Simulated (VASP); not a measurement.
A 63-atom supercell of BN (zinc blende) holds Si on the N site with a neighbouring B vacancy in charge state +0. It is relaxed twice with PBE, once without spin polarisation (closed shell, 0 μB) and once with the total moment held at 2 μB. An open-shell state with zero total moment was not tried. The energies are single points at these PBE geometries, computed with HSE06 screened hybrid, VASP's PBE PAW potentials (set 64) (plane waves; VASP). Settings: PREC = Normal, LREAL = Auto, ISYM = 0, EDIFF = 1E-5, 400 eV cut-off, 1×1×1 Γ-centred mesh, Gaussian smearing of 0.050 eV, potentials B N Si.

The supercell is sampled at Γ alone, which is coarse: total energies, pressure and levels can be off, energies of defects by several tenths of an eV.

**Question.** Which spin state lies lower, and by how much?

**Answer.** The state with 2 μB lies lower, by 0.38 eV.

The cell is a supercell with a defect, built from BN (zinc blende). The cell's shape comes from a PBE relaxation.
